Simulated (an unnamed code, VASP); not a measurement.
## Cross-check of W5CO (CO/W(100)) between VASP and the unnamed code

One calculation is typed for both programs; each brings its own data sets. How far apart do they land? Of the first pair: The structure shown is the start of the unnamed-code relaxation below; VASP solves that cell, so the two are compared at the walk's first step.

Calculated with the unnamed code; plane waves, with VASP 6.6.1 beside it; r2SCAN.

**1. The structure**

The cell holds 7 atoms: 5 W, 1 C and 1 O. Cell: a = 3.160 Å, b = 3.160 Å, c = 26.152 Å, α = 90.0°, β = 90.0°, γ = 90.0°. Vacuum lies along c.

**2. The unnamed code: relaxation, r2SCAN**

The unnamed code runs on its default PAW (the set named soft_2) files.

The two programs are compared at the cell with which this relaxation starts, whose forces are those of its first step.

Contents of input.yaml:

```yaml
crystal:
  lattice:
    - [3.16, 0.0, 0.0]
    - [0.0, 3.16, 0.0]
    - [0.0, 0.0, 26.1517419168]
  atoms:
    - { symbol: W, position: [0.0, 0.0, 0.3441453357] }
    - { symbol: W, position: [0.5, 0.5, 0.4045619612] }
    - { symbol: W, position: [0.0, 0.0, 0.4640761515] }
    - { symbol: W, position: [0.5, 0.5, 0.5266866675] }
    - { symbol: W, position: [0.0, 0.0, 0.5801613489] }
    - { symbol: C, position: [0.5, 0.5, 0.6114981544] }
    - { symbol: O, position: [0.5, 0.5, 0.6558546643] }
kpoints:
  mp_grid: { grid: [10, 10, 1] }
hamiltonian:
  xc: r2scan
scf:
  occupations: { method: fermi_dirac, width: 0.1 }
  convergence: { dr2_threshold: 1.0e-08 }
efield:
  axis: 3
  dipole_correction: true
  ramp_position: 0.97
  ramp_width: 0.06
relax:
  f_tol: 0.02
  max_steps: 60
  constraints: [{ sites: [0, 1] }]
output:
  bader: true
  write_potential: true
  write_density: true
  volumetric_format: npy
```

The run is started by

```
$ dft run input.yaml --threads 4 --pin off --max-ram 12288MiB --backend cpu --events-out ev --progress --plain --runs-dir out
```

Numbers of over 12 decimals in the logs are rounded to 6 here.

What it wrote:

```text
Engine: dft, aarch64-unknown-linux-gnu
Pseudopotentials: kind: paw
Pseudopotential: W, paw, valence charge 14, recommended cutoff 500 eV (meta_gga), W.paw
Pseudopotential: C, paw, valence charge 4, recommended cutoff 500 eV (meta_gga), C.paw
Pseudopotential: O, paw, valence charge 6, recommended cutoff 500 eV (meta_gga), O.paw
Functional definition: r2SCAN
  parameter k0 = 0.174
  parameter k1 = 0.065
  parameter a1 = 4.9479
  exchange = r2scan_x(k0 = k0, k1 = k1, a1 = a1)
  correlation = r2scan_c
Crystal: 7 atoms, lattice volume = 261.141 Å³
Basis set: ecut = 500 eV, 6603 PW (Γ), exchange–correlation on 96×96×768 points (64 copies of the dense FFT grid, shifted against one another)
Bands: 48, of which v1, the nominal top of the filled ones, is band 40 counted from 1 (39 counted from 0)
Symmetry: 8 space group operations
Space group: P4mm (ITA 99), of the structure as read, at distance tolerance 6.4e-5 Å
k-points: 21 of 100
Non-local potential: W, projectors of the file, l = 0: 3, l = 1: 2, l = 2: 2, l = 3: 1
Non-local potential: C, projectors of the file, l = 0: 2, l = 1: 2, l = 2: 1
Non-local potential: O, projectors of the file, l = 0: 2, l = 1: 2, l = 2: 1
PAW form: soft (Blöchl's): semilocal exchange-correlation on the pseudo side does not see the compensation charge
PAW frozen core: W, regenerated for the run's functional (the file was generated under x = pbe(κ = 0.804, μ = 0.219515), c = pbe(β = 0.066725))
PAW frozen core: C, regenerated for the run's functional (the file was generated under x = pbe(κ = 0.804, μ = 0.219515), c = pbe(β = 0.066725))
PAW frozen core: O, regenerated for the run's functional (the file was generated under x = pbe(κ = 0.804, μ = 0.219515), c = pbe(β = 0.066725))
PAW one-centre angular grid: W, 590 points (default); XC on 160 Gauss nodes
PAW one-centre angular grid: C, 302 points (default); XC on 239 of its mesh's 2573 points in the sphere
PAW one-centre angular grid: O, 302 points (default); XC on 160 Gauss nodes
Initial density: superposition of atomic densities (neutral atoms: chi_scale 0, normalization atom), corrected by the library's trained network
Initial wavefunctions: pseudopotential atomic-orbital guess
Functional: x = r2scan, c = r2scan; τ floored in thin density (d = 2e-4 eV/Å³)
SCF iter   1: F=—  HF=-52800.555589 eV  |F-HF|=—  |Δ(HF+E_count)|=         —  Δρ=1.06e-2  dr2=4.59e-1  dr2_τ=5.85e-1  ethr=1.77e-3  p=-0.086 e·Å  D=-5.98e-2 V/Å  ΔV_dip=1.56 eV  dr2_dipole=2.46e-4  V_vac-E_F(+/−)=5.96/4.40 eV  ⟨swp⟩=9.5  Hψ=5085  notcnv=0
efield: sawtooth ramp at fractional position 0.9700 (set: `efield.ramp_position`, or a place that a band, a saddle search or an elastic batch's reference lends), width 0.0600; the density the first Hamiltonian is built on has a dipole p = -0.086 e·Å; the dipole correction subtracts the counter field D = -5.98e-2 V/Å, which shifts the + side's vacuum level by +1.56 eV against the − side's; the planar-averaged density in the ramp window peaks in size at 1.2e-5 e/Å³
preconditioner: auto → LDOS  [metal: Δε(μ)=0.020 eV  Ē_g=5.990 eV  σ=0.100 eV  W_gap=0.05  n_scr=54 (ndim 8)  ℏωp=14.2 eV  f_vac=0.579  D(μ)=4.60/eV (n_scr^D=14)  β→1.0]
SCF iter   2: F=—  HF=-52800.624277 eV  |F-HF|=—  |Δ(HF+E_count)|=   6.87e-2  Δρ=6.53e-3  dr2=1.92e-1  dr2_τ=3.12e-2  ethr=5.74e-4  p=-0.108 e·Å  D=-7.51e-2 V/Å  ΔV_dip=1.96 eV  dr2_dipole=9.15e-4  V_vac-E_F(+/−)=6.17/4.21 eV  ⟨swp⟩=4.0  Hψ=2508  notcnv=0
SCF iter   3: F=—  HF=-52800.589702 eV  |F-HF|=—  |Δ(HF+E_count)|=   3.46e-2  Δρ=1.29e-3  dr2=5.31e-3  dr2_τ=7.73e-4  ethr=2.40e-4  p=-0.099 e·Å  D=-6.86e-2 V/Å  ΔV_dip=1.79 eV  dr2_dipole=9.55e-5  V_vac-E_F(+/−)=6.05/4.25 eV  ⟨swp⟩=2.1  Hψ=1598  notcnv=0
SCF iter   4: F=—  HF=-52800.590228 eV  |F-HF|=—  |Δ(HF+E_count)|=   5.26e-4  Δρ=5.47e-4  dr2=9.18e-4  dr2_τ=1.62e-4  ethr=6.64e-6  p=-0.101 e·Å  D=-6.98e-2 V/Å  ΔV_dip=1.82 eV  dr2_dipole=7.67e-6  V_vac-E_F(+/−)=6.07/4.24 eV  ⟨swp⟩=3.0  Hψ=1881  notcnv=0
SCF iter   5: F=—  HF=-52800.590441 eV  |F-HF|=—  |Δ(HF+E_count)|=   2.12e-4  Δρ=1.68e-4  dr2=5.73e-5  dr2_τ=7.13e-6  ethr=1.15e-6  p=-0.101 e·Å  D=-7.01e-2 V/Å  ΔV_dip=1.83 eV  dr2_dipole=4.41e-6  V_vac-E_F(+/−)=6.07/4.24 eV  ⟨swp⟩=2.0  Hψ=1441  notcnv=0
SCF iter   6: F=—  HF=-52800.590529 eV  |F-HF|=—  |Δ(HF+E_count)|=   8.81e-5  Δρ=6.88e-5  dr2=1.07e-5  dr2_τ=7.08e-7  ethr=7.17e-8  p=-0.102 e·Å  D=-7.03e-2 V/Å  ΔV_dip=1.84 eV  dr2_dipole=4.53e-8  V_vac-E_F(+/−)=6.07/4.23 eV  ⟨swp⟩=3.5  Hψ=2163  notcnv=0
SCF iter   7: F=—  HF=-52800.590557 eV  |F-HF|=—  |Δ(HF+E_count)|=   2.79e-5  Δρ=2.84e-5  dr2=2.16e-6  dr2_τ=2.36e-7  ethr=1.34e-8  p=-0.102 e·Å  D=-7.03e-2 V/Å  ΔV_dip=1.84 eV  dr2_dipole=3.04e-8  V_vac-E_F(+/−)=6.07/4.23 eV  ⟨swp⟩=3.3  Hψ=1944  notcnv=0
[...]
SCF 5 converged in 6 iterations: F = -52800.937227 eV  dr2 = 6.89e-9
relax step   5: F+E_penalty+E_count = -52800.93722684 eV  Δ(F+E_penalty+E_count) = -2.504e-4 eV  max|allowed force component| = 7.394e-3 eV/Å  Δτ_max = 0.0115 Å  (6 SCF iters, accepted)
NSCF: frozen V_eff on 21 k-points
the band table was solved once a step of the walk had ended and its energy, with any forces and stress, was formed, with the checks that follow a solve (4905 applications of the Hamiltonian). They found nothing against the state; the energy, forces and stress were not computed again (output.eigenvalues in the input reference)
iter 1 solved again at ethr=8.53e-12 eV; its pass at ethr=3.10e-3 eV (dr2=6.82e-9 eV) is discarded
SCF iter   1: F=—  HF=-52800.937227 eV  |F-HF|=—  |Δ(HF+E_count)|=         —  Δρ=1.75e-6  dr2=6.90e-9  dr2_τ=2.17e-9  ethr=8.53e-12  p=-0.145 e·Å  D=-1.01e-1 V/Å  ΔV_dip=2.63 eV  dr2_dipole=9.60e-11  V_vac-E_F(+/−)=6.88/4.25 eV  ⟨swp⟩=1.0  Hψ=3985  notcnv=0
efield: sawtooth ramp at fractional position 0.9700 (kept from the solve that this one continues, or follows in the run), width 0.0600; the density the first Hamiltonian is built on has a dipole p = -0.145 e·Å; the dipole correction subtracts the counter field D = -1.01e-1 V/Å, which shifts the + side's vacuum level by +2.63 eV against the − side's; the planar-averaged density in the ramp window peaks in size at 1.8e-6 e/Å³
preconditioner: auto → LDOS  [metal: Δε(μ)=0.069 eV  Ē_g=5.796 eV  σ=0.100 eV  W_gap=0.17  n_scr=54 (ndim 8)  ℏωp=14.2 eV  f_vac=0.573  D(μ)=4.41/eV (n_scr^D=14)  β→1.0]
SCF iter   2: F=-52800.937227 eV  HF=-52800.937227 eV  |F-HF|=4.15e-9  |Δ(HF+E_count)|=   6.05e-9  Δρ=9.45e-7  dr2=6.64e-9  dr2_τ=7.48e-10  ethr=8.53e-12  p=-0.145 e·Å  D=-1.01e-1 V/Å  ΔV_dip=2.63 eV  dr2_dipole=3.64e-12  V_vac-E_F(+/−)=6.88/4.25 eV  ⟨swp⟩=11.4  Hψ=7774  notcnv=0
SCF 6 converged in 2 iterations: F = -52800.937227 eV  dr2 = 6.64e-9
NSCF: frozen V_eff on 21 k-points
the band table was solved once a step of the walk had ended and its energy, with any forces and stress, was formed, with the checks that follow a solve (4693 applications of the Hamiltonian). They found nothing against the state; the energy, forces and stress were not computed again (output.eigenvalues in the input reference)
WARN: The output density's exchange-correlation potential varies sharply where the density is thin. Do not read a vacuum level from v_tot or v_xc, or from such a field of the output density. On a cell that repeats whose density bears no net charge and no dipole along the vacuum's axis use v_es (v_loc + v_h of the components); under efield.dipole_correction with no amplitude use v_es + v_field, which holds any externa [...]
SCF converged after 2 iterations
Free energy (F): -52800.937227 eV
Harris-Foulkes:  -52800.937227 eV  (|F-HF|=4.15e-9)
Internal energy: -52800.792654 eV  (E = F + TS)
E sigma→0 (E₀):  -52800.864940 eV
Entropy (-TS):   -0.144573 eV (-20.653 meV/atom)
Fermi energy:    3.818248 eV
Dipole field:    D = -0.100580 V/Å  (p = -0.145152 e·Å, saw-weighted, corrected)
Work function:   Φ+ = 6.8808 eV   Φ− = 4.2504 eV
Levels:          The Fermi level and band energies are counted from a zero that moves with the ramp; work functions are not
--- Per-component energies (eV) ---
  E_band       = -1845.733133
  E_kinetic    = 2509.325380
  E_local      = -111013.810641  (includes V_loc(G=0)·N_el)
  E_nonlocal   = 84.180252
  E_hartree    = 54335.381777
  E_xc         = -1358.716042
  E_vxc        = -1461.972379  (∫ρ·V_xc dr)
  E_paw        = -43226.677540  (= ΣΔE_a)
  E_vpaw       = -709.719765  (= ΣTr[D̂ρ^β])
  E_aug_tail   = 0.000719  (compensation charges beyond the density's cutoff)
  E_vtau       = 78.248764  (kinetic-family band-sum trace: ∫τ·v_τ [+ j·A + Jᵃ·Aᵃ] dr)
  E_efield     = 0.007300  (sawtooth field / dipole correction)
  E_vefield    = -2.738430  (∫n·V_field dr)
  E_ewald      = 45872.512600
  E_core_change = -2.996459  (= ΣΔE_core)
  E_smearing   = -0.144573  (= −TS)
  E_closure    = -0.000000  (closes the sum)
  Σ components = -52800.937227   (vs F -52800.937227, Δ=0.00e0)
--- Forces (eV/Å), atoms counted from 1 ---
  atom   1  W      0.00000000    -0.00000000     1.64416041
  atom   2  W     -0.00000000     0.00000000    -1.64238680
  atom   3  W     -0.00000000     0.00000000    -0.00506154
  atom   4  W     -0.00000000    -0.00000000    -0.00036580
  atom   5  W     -0.00000000     0.00000000    -0.00308195
  atom   6  C      0.00000000     0.00000000     0.00741942
  atom   7  O     -0.00000000    -0.00000000    -0.00068624
  max |Σ_I F_I| component: 2.50e-6 eV/Å
--- Band table (eV; the first three rows and the last of 21) ---
  k-point 0: bands = [... 36 lower, 2.8110, 3.2457, 3.6062, 3.6720, 3.6720, 3.7649, 4.2633, 4.5950, ... 4 higher]
  k-point 1: bands = [... 36 lower, 2.9439, 3.1735, 3.1760, 3.5884, 3.7347, 4.2082, 4.4003, 4.4877, ... 4 higher]
  k-point 2: bands = [... 36 lower, 2.4774, 2.9276, 2.9322, 3.6552, 4.2212, 4.3263, 4.4198, 4.4943, ... 4 higher]
  k-point 20: bands = [... 36 lower, 2.6041, 3.3533, 3.3533, 5.5532, 5.9829, 5.9940, 5.9940, 6.1931, ... 4 higher]
--- Relaxed structure (5 steps of the walk, 5 accepted, 0 SCFs on fresh bases) ---
  F+E_penalty+E_count = -52800.93722684 eV   max|allowed force component| = 7.394e-3 eV/Å
  atoms:
    - { symbol: W, position: [0.0, 0.0, 0.3441453357] }
    - { symbol: W, position: [0.500000, 0.500000, 0.4045619612] }
    - { symbol: W, position: [9.203777215827847e-19, 0, 0.464649] }
    - { symbol: W, position: [0.500000, 0.500000, 0.525010] }
    - { symbol: W, position: [7.378552802154596e-18, 0, 0.584750] }
    - { symbol: C, position: [0.500000, 0.500000, 0.614684] }
    - { symbol: O, position: [0.500000, 0.500000, 0.661832] }
--- Bader charges: 7 sites ---
  site symbol  charge [e]  shift [e]
     0      W     -0.1119     0.0000
     1      W      0.1081     0.0000
     2      W      0.0879     0.0000
     3      W      0.2644     0.0004
     4      W      0.7253     0.0010
     5      C     -0.0085     0.0029
     6      O     -1.0653     0.0043
  estimated error of the sums over rays = 7.4e-4 e
```

Wall time 99 s (4 threads of Arm Neoverse V1, shared host); peak memory 1.1 GiB.

[end of part 1 of 2]

[Lines on the potential files, build, host, timing and source positions are cut from VASP's logs without a mark.]

[Logs are printed without paths, hosts, clocks, repeated set-up lines and the standing remarks that a program may print on its own settings, such as how far it seeks lower states.]

[Hosts, paths, dates, database ids (printed as entryN), source tags and the programs' standing remarks are cut or masked in the printed files.]

[VASP runs that did not converge can be left out without a line of their own.]
